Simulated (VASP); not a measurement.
VASP runs on WC (wc) share one base input (PBE GGA, plane waves, VASP's PBE PAW potentials (set 64)) and change the settings named in each case.

### KPOINTS
```
kpoints
0
G
 13 13 12
```

POSCAR:
```
WC
1
    1.4550000000    -2.5201340000     0.0000000000
    1.4550000000     2.5201340000     0.0000000000
    0.0000000000     0.0000000000     2.8400000000
W C
1 1
Direct
  0.0000000000   0.0000000000   0.0000000000
  0.3333330000   0.6666670000   0.5000000000
```

INCAR:
```
# general
SYSTEM  = WC
PREC    = Accurate
ENCUT   = 520
LREAL   = .FALSE.
LASPH   = .TRUE.

# electronic loop
EDIFF   = 1E-6
NELM    = 100
ALGO    = Normal
LMAXMIX = 6

# smearing
ISMEAR  = 1
SIGMA   = 0.1

# functional
GGA     = PE

# ions
ISIF    = 2

# output
LWAVE   = .FALSE.
LCHARG  = .FALSE.
```

POTCAR, in this order: W_sv C (PBE.64 set). Program: vasp_std.

```
change                                                                              E(σ→0) (eV/atom)  pressure (GPa)  −TS (eV)
----------------------------------------------------------------------------------  ----------------  --------------  --------
base run                                                                                    -11.2222            5.16   -0.0004
LDAU = .TRUE., LDAUJ = 0 0, LDAUL = 2 -1, LDAUTYPE = 2, LDAUU = 1.0 0                       -10.6582            7.34   -0.0004
LDAU = .TRUE., LDAUJ = 0 0, LDAUL = 2 -1, LDAUTYPE = 2, LDAUU = 2.0 0                       -10.0965            9.58   -0.0002
LDAU = .TRUE., LDAUJ = 0 0, LDAUL = 2 -1, LDAUTYPE = 2, LDAUU = 3.0 0                        -9.5372           11.88    0.0001
LDAU = .TRUE., LDAUJ = 0 0, LDAUL = 2 -1, LDAUTYPE = 2, LDAUU = 4.0 0                        -8.9803               …    0.0003
LDAU = .TRUE., LDAUJ = 0 0, LDAUL = 2 -1, LDAUTYPE = 2, LDAUU = 5.0 0                        -8.4259           16.63    0.0002
LDAU = .TRUE., LDAUJ = 0 0, LDAUL = 2 -1, LDAUTYPE = 2, LDAUU = 6.0 0                        -7.8740           19.12    0.0001
LDAU = .TRUE., LDAUJ = 0 0, LDAUL = 2 -1, LDAUTYPE = 2, LDAUU = 8.0 0                        -6.7784               …    0.0000
LDAU = .TRUE., LDAUJ = 0 0, LDAUL = 2 -1, LDAUTYPE = 2, LDAUU = 5.0 0, LMAXMIX = 2           -8.4259           16.63    0.0002
```

Question: Fill in the missing entries.

Answer: 
- LDAU = .TRUE., LDAUJ = 0 0, LDAUL = 2 -1, LDAUTYPE = 2, LDAUU = 8.0 0, pressure (GPa): 24.30
- LDAU = .TRUE., LDAUJ = 0 0, LDAUL = 2 -1, LDAUTYPE = 2, LDAUU = 4.0 0, pressure (GPa): 14.22

Energies of different potentials or functionals have different zeros. Unless said otherwise, spin-orbit coupling is left out, though it shifts the bands of the heavy elements here.

Left out are runs that ran out of time, are held back, or changed the cell or the kind of run, fixed moments of cells without a moment, rows past the twelfth, gaps on odd meshes, pressures of charged cells and columns that move by less than the noise.

The compound is WC in the wc structure. The cell was not relaxed at this level. −TS is the Methfessel-Paxton smearing term, not a physical entropy, and is close to zero throughout. WC is a metal, and the U on W 5d is varied to show its effect, not as a recommended treatment.
